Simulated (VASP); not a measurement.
# SrBe (Pm-3m) in VASP: further runs, part 2 of 2

VASP 6.6.1. Earlier steps stand in the parts before.

### 3 Relaxation of cell and atoms, PBE+D4

This run uses another cell than the first one, of 25.28 Å³/atom, 0.978 times its volume.

Contents of INCAR:

```
SYSTEM = SrBe
PREC = Accurate ; ENCUT = 600
EDIFF = 1E-6 ; ISMEAR = 1
SIGMA = 0.2 ; LREAL = .False.
LASPH = .True. ; NELM = 80
ALGO = Normal ; ISIF = 3
LWAVE = .False. ; LCHARG = .False.
GGA = PE ; IVDW = 13
IBRION = 2 ; NSW = 80
EDIFFG = -0.001
```

Contents of KPOINTS:

```
regular mesh
0
Gamma
  12 12 12
  0 0 0
```

Contents of POSCAR:

```
SrBe
1.0
    3.6977126845      0.0000000000      0.0000000000
    0.0000000000      3.6977126845      0.0000000000
    0.0000000000      0.0000000000      3.6977126845
Sr Be
1 1
Direct
    0.5000000000      0.5000000000      0.5000000000
    0.0000000000      0.0000000000      0.0000000000
```

Potentials or basis: VASP PAW PBE potentials, release 64 (Sr_sv, Be).

Command:

```console
$ cat potpaw_PBE.64/Sr_sv/POTCAR potpaw_PBE.64/Be/POTCAR > POTCAR
$ mpirun -np 1 vasp_std > vasp.out
```

OUTCAR:

```text
SYSTEM = SrBe
   PREC = Accurate
   ENCUT = 600
   EDIFF = 1E-6
   ISMEAR = 1
   LREAL = .False.
   LASPH = .True.
   NELM = 80
   ISIF = 3
   GGA = PE
   IVDW = 13
   IBRION = 2
   NSW = 80
   EDIFFG = -0.001

 ion  position               nearest neighbor table
   1  0.500  0.500  0.500-   2 3.20   2 3.20   2 3.20   2 3.20   2 3.20   2 3.20   2 3.20   2 3.20

   2  0.000  0.000  0.000-   1 3.20   1 3.20   1 3.20   1 3.20   1 3.20   1 3.20   1 3.20   1 3.20

  LATTYP: Found a simple cubic cell.
 ALAT       =     3.6977126845

  Lattice vectors:

 A1 = (   3.6977126845,   0.0000000000,   0.0000000000)
 A2 = (   0.0000000000,   3.6977126845,   0.0000000000)
 A3 = (   0.0000000000,   0.0000000000,   3.6977126845)

Analysis of symmetry for initial positions (statically):
=====================================================================
 Subroutine PRICEL returns:
 Original cell was already a primitive cell.

 Routine SETGRP: Setting up the symmetry group for a
 simple cubic supercell.

 Subroutine GETGRP returns: Found 48 space group operations
 (whereof 48 operations were pure point group operations)
 out of a pool of 48 trial point group operations.

The static configuration has the point symmetry O_h .

Analysis of symmetry for dynamics (positions and initial velocities):
=====================================================================
 Subroutine PRICEL returns:
 Original cell was already a primitive cell.

 Routine SETGRP: Setting up the symmetry group for a
 simple cubic supercell.

 Subroutine GETGRP returns: Found 48 space group operations
 (whereof 48 operations were pure point group operations)
 out of a pool of 48 trial point group operations.

The dynamic configuration has the point symmetry O_h .

 Subroutine INISYM returns: Found 48 space group operations
 (whereof 48 operations are pure point group operations),
 and found     1 'primitive' translations

----------------------------------------------------------------------------------------

                                     Primitive cell

  volume of cell :      50.5591

  direct lattice vectors                    reciprocal lattice vectors
     3.697712684  0.000000000  0.000000000     0.270437453  0.000000000  0.000000000
     0.000000000  3.697712684  0.000000000     0.000000000  0.270437453  0.000000000
     0.000000000  0.000000000  3.697712684     0.000000000  0.000000000  0.270437453

  length of vectors
     3.697712684  3.697712684  3.697712684     0.270437453  0.270437453  0.270437453

  position of ions in fractional coordinates (direct lattice)
     0.500000000  0.500000000  0.500000000
     0.000000000  0.000000000  0.000000000

  ion indices of the primitive-cell ions
   primitive index   ion index
                 1           1
                 2           2

----------------------------------------------------------------------------------------

 KPOINTS: regular mesh

Automatic generation of k-mesh.
 Grid dimensions read from file:
 generate k-points for:   12   12   12

 Generating k-lattice:

  Cartesian coordinates                     Fractional coordinates (reciprocal lattice)
     0.022536454  0.000000000  0.000000000     0.083333333  0.000000000  0.000000000
     0.000000000  0.022536454  0.000000000     0.000000000  0.083333333  0.000000000
     0.000000000  0.000000000  0.022536454     0.000000000  0.000000000  0.083333333

  Length of vectors
     0.022536454  0.022536454  0.022536454

  Shift w.r.t. Gamma in fractional coordinates (k-lattice)
     0.000000000  0.000000000  0.000000000

 Subroutine IBZKPT returns following result:
 ===========================================

 Found     84 irreducible k-points:

 Following reciprocal coordinates:
            Coordinates               Weight
  0.000000  0.000000  0.000000      1.000000
  0.083333  0.000000  0.000000      6.000000
  0.166667  0.000000  0.000000      6.000000
  0.250000  0.000000  0.000000      6.000000
  0.333333  0.000000  0.000000      6.000000
  0.416667  0.000000  0.000000      6.000000
[... 16 lines left out ...]
  0.333333  0.333333  0.000000     12.000000
  0.416667  0.333333  0.000000     24.000000
 [... further k-points ...]
   k-points           NKPTS =     84   k-points in BZ     NKDIM =     84   number of bands    NBANDS=     10
   number of dos      NEDOS =    301   number of ions     NIONS =      2
   total plane-waves  NPLWV =  27000
   dimension x,y,z NGX =    30 NGY =   30 NGZ =   30
   dimension x,y,z NGXF=    60 NGYF=   60 NGZF=   60
   ions per type =               1   1
   NGX,Y,Z   is equivalent  to a cutoff of  13.49, 13.49, 13.49 a.u.
   NGXF,Y,Z  is equivalent  to a cutoff of  26.98, 26.98, 26.98 a.u.
 SYSTEM =  SrBe
   PREC   = accura    normal or accurate (medium, high low for compatibility)
   ISTART =      0    job   : 0-new  1-cont  2-samecut
   ICHARG =      2    charge: 1-file 2-atom 10-const
   ISPIN  =      1    spin polarized calculation?
   LNONCOLLINEAR =      F non collinear calculations
   LSORBIT =      F    spin-orbit coupling
   LASPH  =      T    aspherical Exc in radial PAW
   ENCUT  =  600.0 eV  44.10 Ry    6.64 a.u.   7.39  7.39  7.39*2*pi/ulx,y,z
   NELM   =     80;   NELMIN=  2; NELMDL= -5     # of ELM steps
   EDIFF  = 0.1E-05   stopping-criterion for ELM
   LREAL  =      F    real-space projection
   EDIFFG = -.1E-02   stopping-criterion for IOM
   NSW    =     80    number of steps for IOM
   IBRION =      2    ionic relax: 0-MD 1-quasi-New 2-CG
   NFREE  =      1    steps in history (QN), initial steepest desc. (CG)
   ISIF   =      3    stress and relaxation
   ISYM   =      2    0-nonsym 1-usesym 2-fastsym
   POTIM  = 0.5000    time-step for ionic-motion
   TEBEG  =    0.0;   TEEND  =   0.0 temperature during run
   PSTRESS=    0.0 pullay stress
   NELECT =      12.0000    total number of electrons
   NUPDOWN=      -1.0000    fix difference up-down
   EMIN   =  10.00;   EMAX   =-10.00  energy-range for DOS
   EFERMI =   0.00;   METHOD = LEGACY
   ISMEAR =     1;   SIGMA  =   0.20  broadening in eV -4-tet -1-fermi 0-gaus
   EFERMI_NEDOS =   21; number of points for ismear=-14 and -15
   IALGO  =     38    algorithm
   IMIX   =      4    mixing-type and parameters
     AMIX     =   0.40;   BMIX     =  1.00
     AMIX_MAG =   1.60;   BMIX_MAG =  1.00
  volume/ion in A,a.u.               =      25.28       170.59
  Fermi-wavevector in a.u.,A,eV,Ry     =   1.013605  1.915436 13.978559  1.027395
  Thomas-Fermi vector in A             =   2.146784
   LORBIT       =      0    0 simple, 1 ext, 2 COOP (PROOUT), +10 PAW based schemes
   GGA     = PE    functional components
   LHFCALC =     F    Hartree Fock is set to
   AEXX    =    0.0000 exact exchange contribution
   IVDW    =    13    specifies the selected vdW correction
   LEPSILON=     F    determine dielectric tensor
   LRPA    =     F    only Hartree local field effects (RPA)
 conjugate gradient relaxation of ions
 non-spin polarized calculation
 Methfessel and Paxton  Order N= 1 SIGMA  =   0.20
  energy-cutoff  :      600.00
  volume of cell :       50.56
 maximum number of plane-waves:      1743
 NGX is ok and might be reduce to    30
   NGX = 15   NGY = 15   NGZ = 15

--------------------------------------- Ionic step        1  -------------------------------------------

 number of electron      12.0000000 magnetization

 Free energy of the ion-electron system (eV)
  ---------------------------------------------------
  ext. energy  EPLUGINS =         0.00000000
  ---------------------------------------------------
  free energy    TOTEN  =        -4.28132642 eV

  energy without entropy =       -4.28594079  energy(sigma->0) =       -4.28286454

------------------------ aborting loop because EDIFF is reached ----------------------------------------

  DFT-D4 for vdW energy calculation

  Edisp (eV):   -0.21380
[... 105 lines left out ...]
  FREE ENERGIE OF THE ION-ELECTRON SYSTEM (eV)
  ---------------------------------------------------
  free  energy   TOTEN  =        -4.4980030550 eV

  energy  without entropy=       -4.5023138298  energy(sigma->0) =       -4.49943998

[... ionic steps 4 to 11 ...]

--------------------------------------- Ionic step       12  -------------------------------------------

 number of electron      12.0000001 magnetization

------------------------ aborting loop because EDIFF is reached ----------------------------------------
[... 75 lines left out ...]
--------------------------------------- Ionic step       14  -------------------------------------------

 number of electron      12.0000001 magnetization

 Free energy of the ion-electron system (eV)
  ---------------------------------------------------
  ext. energy  EPLUGINS =         0.00000000
  ---------------------------------------------------
  free energy    TOTEN  =        -4.28928777 eV

  energy without entropy =       -4.29358067  energy(sigma->0) =       -4.29071874

 E-fermi :   2.4265     XC(G=0):  -8.6767

 val. band max:        2.3307310190   @ k =   0.3333   0.3333   0.2500
 cond. band min:       2.4424744152   @ k =   0.2500   0.0000   0.0000
 fundamental gap:      0.1117433962
 Fermi energy:         2.4265211423

 k-point     1 :       0.0000    0.0000    0.0000
  band No.  band energies     occupation
      1     -32.7813      2.00000
      2     -14.6559      2.00000
      3     -14.6559      2.00000
      4     -14.6559      2.00000
      5      -2.7528      2.00000
      6       3.7915     -0.00000
      7       3.7915     -0.00000
      8       5.8839     -0.00000
      9       5.8839     -0.00000
     10       5.8839     -0.00000
[... 287 lines left out ...]
 k-point    24 :       0.4167    0.3333    0.0000
  band No.  band energies     occupation
      1     -32.7330      2.00000
      2     -15.0048      2.00000
      3     -14.9208      2.00000
      4     -14.5886      2.00000
      5      -0.3268      2.00000
      6       1.7408      2.00001
      7       2.8431     -0.01213
      8       4.8499     -0.00000
      9       5.5916     -0.00000
     10       7.0899      0.00000

 [... further k-points ...]

------------------------ aborting loop because EDIFF is reached ----------------------------------------

  DFT-D4 for vdW energy calculation

  Edisp (eV):   -0.20871
[... 25 lines left out ...]
  FREE ENERGIE OF THE ION-ELECTRON SYSTEM (eV)
  ---------------------------------------------------
  free  energy   TOTEN  =        -4.4979985570 eV

  energy  without entropy=       -4.5022914584  energy(sigma->0) =       -4.49942952

 reached required accuracy - stopping structural energy minimisation
```

Run time: 3.2 min. Hardware: 1 thread of AMD EPYC 7R43 (Zen 3), shared host; peak memory 0.18 GiB.

What came out:

- Free energy: -4.4980 eV
- Relaxed volume: 25.92 Å³/atom
- Relaxed cell: a = 3.729 Å, b = 3.729 Å, c = 3.729 Å, α = 90.00°, β = 90.00°, γ = 90.00°
- Space group after relaxing (to 0.05 Å): Pm-3m (No. 221)
- Energy gained by relaxing: 1.4 meV/atom
- Ionic steps: 14
- Pressure after relaxing: 0.0 GPa
- Band gap on the k mesh: zero (band 6 reaches 3.79 eV, above the bottom of band 7 at 1.39 eV)
- Dispersion energy per atom: -0.104 eV

Step by step:
```tsv
step	energy change (eV)	largest force (eV/Å)	pressure (GPa)	volume (Å³)
1	0.0000	0.0000	0.76	50.56
2	-0.0026	0.0000	0.21	51.44
3	-0.0029	0.0000	-0.01	51.80
4	-0.0029	0.0000	-0.01	51.78
5	-0.0029	0.0000	0.05	51.71
6	-0.0029	0.0000	0.05	51.75
7	-0.0029	0.0000	0.05	51.76
8	-0.0029	0.0000	0.03	51.77
9	-0.0029	0.0000	0.02	51.77
10	-0.0029	0.0000	0.02	51.78
11	-0.0029	0.0000	0.03	51.78
12	-0.0029	0.0000	0.02	51.79
13	-0.0029	0.0000	0.01	51.81
14	-0.0029	0.0000	0.00	51.85
```

Final structure:
```
CELL_PARAMETERS angstrom
3.72887 0.00000 0.00000
0.00000 3.72887 0.00000
0.00000 0.00000 3.72887
ATOMIC_POSITIONS crystal
Sr 0.50000 0.50000 0.50000
Be 0.00000 0.00000 0.00000
```

Levels at points of the mesh, in eV from the Fermi level:
| k point | band 3 | band 4 | band 5 | band 6 | band 7 | band 8 | band 9 | band 10 |
| --- | --- | --- | --- | --- | --- | --- | --- | --- |
| (0.00, 0.00, 0.00) | -17.08 | -17.08 | -5.18 | 1.36 | 1.36 | 3.46 | 3.46 | 3.46 |
| (0.50, 0.00, 0.00) | -17.04 | -17.04 | -2.65 | -2.29 | 2.16 | 2.16 | 2.31 | 6.61 |
| (0.50, 0.50, 0.00) | -17.44 | -17.00 | -2.64 | 0.15 | 0.15 | 1.42 | 4.33 | 4.33 |
| (0.50, 0.50, 0.50) | -17.37 | -17.37 | -1.03 | -1.03 | -1.03 | 0.22 | 5.79 | 5.79 |

Caveat: pairwise dispersion overbinds metals, which lowers pressure and volume.
